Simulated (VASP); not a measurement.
A convergence study with VASP on ZnF₂ (rutile): a few settings are varied, all else stays as given below, so the limit is that of these other settings. The cell's lengths are 1 % over those of the tabulated start and one atom is moved, so it is off equilibrium.

```
CELL_PARAMETERS angstrom
      4.74700     0.00000     0.00000
      0.00000     4.74700     0.00000
      0.00000     0.00000     3.16130
ATOMIC_POSITIONS crystal
  Zn 0.00000 0.00000 0.00000
  Zn 0.50000 0.50000 0.50000
  F  0.30300 0.30300 0.00000
  F  0.80300 0.19700 0.50000
  F  0.19700 0.80300 0.50000
  F  0.70977 0.69700 0.00000
```

These are PBE GGA, VASP's PBE PAW potentials (set 64) (plane waves; VASP) values and carry that method's errors. The last row used: LREAL = Auto, 700 eV cut-off, 4×4×6 Γ-centred mesh, Gaussian smearing of 0.050 eV, potentials Zn F.

Gaps are read on the run's mesh, which can miss a band edge.

```json
[
 {"setting": "ENCUT = 400, LREAL = .FALSE., PREC = Normal", "E (eV/atom)": "-3.8811", "pressure (GPa)": "-7.06", "largest force (eV/Å)": "0.493", "gap on the mesh (eV)": "3.407", "plane waves": "1316"},
 {"setting": "ENCUT = 500, LREAL = .FALSE., PREC = Normal", "E (eV/atom)": "-3.8679", "pressure (GPa)": "2.92", "largest force (eV/Å)": "0.499", "gap on the mesh (eV)": "3.397", "plane waves": "1840"},
 {"setting": "ENCUT = 600, LREAL = .FALSE., PREC = Normal", "E (eV/atom)": "-3.8692", "pressure (GPa)": "3.01", "largest force (eV/Å)": "0.498", "gap on the mesh (eV)": "3.398", "plane waves": "2399"},
 {"setting": "ENCUT = 700, LREAL = .FALSE., PREC = Normal", "E (eV/atom)": "-3.8708", "pressure (GPa)": "2.98", "largest force (eV/Å)": "0.500", "gap on the mesh (eV)": "3.401", "plane waves": "3040"},
 {"setting": "ENCUT = 500, LREAL = .FALSE., PREC = Accurate", "E (eV/atom)": "-3.8678", "pressure (GPa)": "2.92", "largest force (eV/Å)": "0.499", "gap on the mesh (eV)": "3.397", "plane waves": "1840"},
 {"setting": "ENCUT = 600, LREAL = .FALSE., PREC = Accurate", "E (eV/atom)": "-3.8691", "pressure (GPa)": "3.01", "largest force (eV/Å)": "0.499", "gap on the mesh (eV)": "3.398", "plane waves": "2399"},
 {"setting": "ENCUT = 400, LREAL = Auto, PREC = Normal", "E (eV/atom)": "-3.8804", "pressure (GPa)": "-7.08", "largest force (eV/Å)": "0.495", "gap on the mesh (eV)": "3.406", "plane waves": "1316"},
 {"setting": "ENCUT = 500, LREAL = Auto, PREC = Normal", "E (eV/atom)": "-3.8674", "pressure (GPa)": "2.98", "largest force (eV/Å)": "0.540", "gap on the mesh (eV)": "3.398", "plane waves": "1840"},
 {"setting": "ENCUT = 600, LREAL = Auto, PREC = Normal", "E (eV/atom)": "-3.8693", "pressure (GPa)": "3.07", "largest force (eV/Å)": "0.498", "gap on the mesh (eV)": "3.398", "plane waves": "2399"},
 {"setting": "ENCUT = 700, LREAL = Auto, PREC = Normal", "E (eV/atom)": "-3.8708", "pressure (GPa)": "3.05", "largest force (eV/Å)": "0.498", "gap on the mesh (eV)": "3.401", "plane waves": "3040"},
 {"setting": "ENCUT = 400, LREAL = Auto, PREC = Accurate", "E (eV/atom)": "-3.8796", "pressure (GPa)": "-7.26", "largest force (eV/Å)": "0.490", "gap on the mesh (eV)": "3.406", "plane waves": "1316"},
 {"setting": "ENCUT = 500, LREAL = Auto, PREC = Accurate", "E (eV/atom)": "-3.8683", "pressure (GPa)": "2.88", "largest force (eV/Å)": "0.498", "gap on the mesh (eV)": "3.397", "plane waves": "1840"},
 {"setting": "ENCUT = 600, LREAL = Auto, PREC = Accurate", "E (eV/atom)": "-3.8691", "pressure (GPa)": "3.03", "largest force (eV/Å)": "0.500", "gap on the mesh (eV)": "3.398", "plane waves": "2399"},
 {"setting": "ENCUT = 700, LREAL = Auto, PREC = Accurate", "E (eV/atom)": "-3.8710", "pressure (GPa)": "3.05", "largest force (eV/Å)": "0.497", "gap on the mesh (eV)": "3.401", "plane waves": "3040"}
]
```

Left out are rungs that failed or repeat a setting and relaxations that didn't move; long series are thinned to 24 rows.

The compound is ZnF2 in the rutile structure. The cell was not relaxed at this level, it is distorted from the ideal structure.
